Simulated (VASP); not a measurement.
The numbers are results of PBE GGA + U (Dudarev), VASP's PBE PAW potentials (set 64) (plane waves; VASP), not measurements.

Input for VASP

INCAR:
```
SYSTEM = CoF2
PREC = Accurate; ENCUT = 520; LREAL = F
LASPH = T
EDIFF = 1E-6; NELM = 100; ALGO = Normal
LMAXMIX = 4
ISMEAR = 0; SIGMA = 0.05
GGA = PE
ISPIN = 2
LDAUL = 2 -1
LDAUU = 3.32 0
LDAUJ = 0 0
LDAU = T; LDAUTYPE = 2; LDAUPRINT = 1
ISIF = 2
LWAVE = F; LCHARG = F; LORBIT = 11
```

**POSCAR**
```
CoF2
1
    4.7457263854     0.0000000000     0.0000000000
   -0.0000000000     4.7457263854     0.0000000000
    0.0000000000     0.0000000000     3.2165145943
Co F
2 4
Direct
  0.0000000000   0.0000000000   0.0000000000
  0.5000000000   0.5000000000   0.5000000000
  0.3046781704   0.3046781704   0.0000000000
  0.6953218296   0.6953218296   1.0000000000
  0.1953218296   0.8046781704   0.5000000000
  0.8046781704   0.1953218296   0.5000000000
```

**KPOINTS**
```
Automatic mesh
0
Gamma
6 6 8
0 0 0
```

POTCAR, in this order: Co F (PBE.64 set). Program: vasp_std. The INCAR's line for the spin-polarised start is left out here.

Output

File OUTCAR:
```
 ion  position               nearest neighbor table
   1  0.000  0.000  0.000-   3 2.04   4 2.04   5 2.07   6 2.07   5 2.07   6 2.07
   2  0.500  0.500  0.500-   5 2.04   6 2.04   3 2.07   4 2.07   3 2.07   4 2.07
   3  0.305  0.305  0.000-   1 2.04   2 2.07   2 2.07
   4  0.695  0.695  0.000-   1 2.04   2 2.07   2 2.07
   5  0.195  0.805  0.500-   2 2.04   1 2.07   1 2.07
   6  0.805  0.195  0.500-   2 2.04   1 2.07   1 2.07
  LATTYP: Found a simple tetragonal cell.
 ALAT       =     4.7457263854
 C/A-ratio  =     0.6777707632
 Subroutine PRICEL returns:
 Original cell was already a primitive cell.
 Subroutine GETGRP returns: Found 16 space group operations
The static configuration has the point symmetry D_2h.
 The point group associated with its full space group is D_4h.
The dynamic configuration has the point symmetry D_2h.
The overall configuration has the point symmetry D_2h.
 Subroutine INISYM returns: Found 16 space group operations
 Subroutine IBZKPT returns following result:
 Found     50 irreducible k-points:

 Following reciprocal coordinates:
            Coordinates               Weight
  0.000000  0.000000  0.000000      1.000000
  0.166667  0.000000  0.000000      4.000000
  0.333333  0.000000  0.000000      4.000000
  0.500000  0.000000  0.000000      2.000000
  0.166667  0.166667  0.000000      4.000000
  0.333333  0.166667  0.000000      8.000000
  0.500000  0.166667  0.000000      4.000000
  0.333333  0.333333  0.000000      4.000000
  0.500000  0.333333  0.000000      4.000000
  0.500000  0.500000  0.000000      1.000000
  0.000000  0.000000  0.125000      2.000000
  0.166667  0.000000  0.125000      8.000000
  0.333333  0.000000  0.125000      8.000000
  0.500000  0.000000  0.125000      4.000000
  0.166667  0.166667  0.125000      8.000000
  0.333333  0.166667  0.125000     16.000000
  0.500000  0.166667  0.125000      8.000000
...
```

### OSZICAR
```
       N       E                     dE             d eps       ncg     rms          rms(c)
DAV:   1     0.550658038523E+03    0.55066E+03   -0.23432E+04  5400   0.193E+03
DAV:   2     0.472966005868E+02   -0.50336E+03   -0.47034E+03  5976   0.472E+02
DAV:   3    -0.280225391882E+02   -0.75319E+02   -0.73813E+02  6162   0.214E+02
DAV:   4    -0.308113510191E+02   -0.27888E+01   -0.27661E+01  5931   0.426E+01
DAV:   5    -0.309131476847E+02   -0.10180E+00   -0.10156E+00  7052   0.793E+00    0.199E+01
DAV:   6    -0.277043468816E+02    0.32088E+01   -0.38604E+01  7694   0.744E+01    0.208E+01
DAV:   7    -0.298403154322E+02   -0.21360E+01   -0.36667E+00  7836   0.365E+01    0.116E+01
DAV:   8    -0.300736558498E+02   -0.23334E+00   -0.59457E-01  6786   0.106E+01    0.778E+00
DAV:   9    -0.303782267523E+02   -0.30457E+00   -0.14084E-01  8437   0.820E+00    0.130E+00
DAV:  10    -0.303953098946E+02   -0.17083E-01   -0.69563E-02  8030   0.305E+00    0.793E-01
DAV:  11    -0.304008808895E+02   -0.55710E-02   -0.95485E-03  6632   0.166E+00    0.528E-01
DAV:  12    -0.304066963137E+02   -0.58154E-02   -0.87509E-03  6806   0.161E+00    0.169E-01
DAV:  13    -0.304074086318E+02   -0.71232E-03   -0.16903E-03  6954   0.472E-01    0.748E-02
DAV:  14    -0.304074495322E+02   -0.40900E-04   -0.21648E-04  5950   0.147E-01    0.412E-02
DAV:  15    -0.304074915508E+02   -0.42019E-04   -0.29013E-05  7985   0.926E-02    0.176E-02
DAV:  16    -0.304074997341E+02   -0.81834E-05   -0.11806E-05  6927   0.540E-02    0.633E-03
DAV:  17    -0.304075006990E+02   -0.96481E-06   -0.25386E-06  5597   0.266E-02
   1 F= -.30407501E+02 E0= -.30407501E+02  d E =-.125696E-16  mag=     0.0000
```

File OUTCAR:
```
------------------------ aborting loop because EDIFF is reached ----------------------------------------
  FORCE on cell =-STRESS in cart. coord.  units (eV):
  Direction    XX          YY          ZZ          XY          YZ          ZX
  --------------------------------------------------------------------------------------
  Total       -0.0405707     -0.0405707     -0.2303037      0.0000000      0.0000000      0.0000000
  in kB       -0.8972889     -0.8972889     -5.0935506      0.0000000      0.0000000      0.0000000
  external PRESSURE =      -2.2960428 kB  Pullay stress =       0.0000000 kB
  volume of cell :       72.44
      direct lattice vectors                 reciprocal lattice vectors
     4.745726385  0.000000000  0.000000000     0.210715899  0.000000000  0.000000000
     0.000000000  4.745726385  0.000000000     0.000000000  0.210715899  0.000000000
     0.000000000  0.000000000  3.216514594     0.000000000  0.000000000  0.310895527
 POSITION                                       TOTAL-FORCE (eV/Angst)
 -----------------------------------------------------------------------------------
      0.00000      0.00000      0.00000        -0.000000      0.000000      0.000000
      2.37286      2.37286      1.60826        -0.000000      0.000000      0.000000
      1.44592      1.44592      0.00000        -0.018075     -0.018075     -0.000000
      3.29981      3.29981      0.00000         0.018075      0.018075      0.000000
      0.92694      3.81878      1.60826         0.018075     -0.018075     -0.000000
      3.81878      0.92694      1.60826        -0.018075      0.018075      0.000000
 -----------------------------------------------------------------------------------
    total drift:                                0.000000      0.000000      0.000000
  FREE ENERGIE OF THE ION-ELECTRON SYSTEM (eV)
  ---------------------------------------------------
  free  energy   TOTEN  =       -30.4075006990 eV

  energy  without entropy=      -30.4075006990  energy(sigma->0) =      -30.40750070

 total charge

# of ion       s       p       d       tot
------------------------------------------
    1        0.246   0.303   7.074   7.622
    2        0.246   0.303   7.074   7.622
    3        1.733   4.365   0.000   6.098
    4        1.733   4.365   0.000   6.098
    5        1.733   4.365   0.000   6.098
    6        1.733   4.365   0.000   6.098
--------------------------------------------------
tot          7.425  18.063  14.147  39.635

 magnetization (x)

# of ion       s       p       d       tot
------------------------------------------
    1        0.009   0.008   2.769   2.786
    2       -0.009  -0.008  -2.769  -2.786
    3       -0.002  -0.018   0.000  -0.020
    4       -0.002  -0.018   0.000  -0.020
    5        0.002   0.018   0.000   0.020
    6        0.002   0.018   0.000   0.020
--------------------------------------------------
tot          0.000   0.000  -0.000  -0.000
```
(Selected blocks of OUTCAR.)

The run has a spin-polarised start.

The structure comes from a computed database's CoF2 entry (P4_2/mnm); how it stands against other phases isn't given here. It was relaxed first, which changed the volume by +5 %.
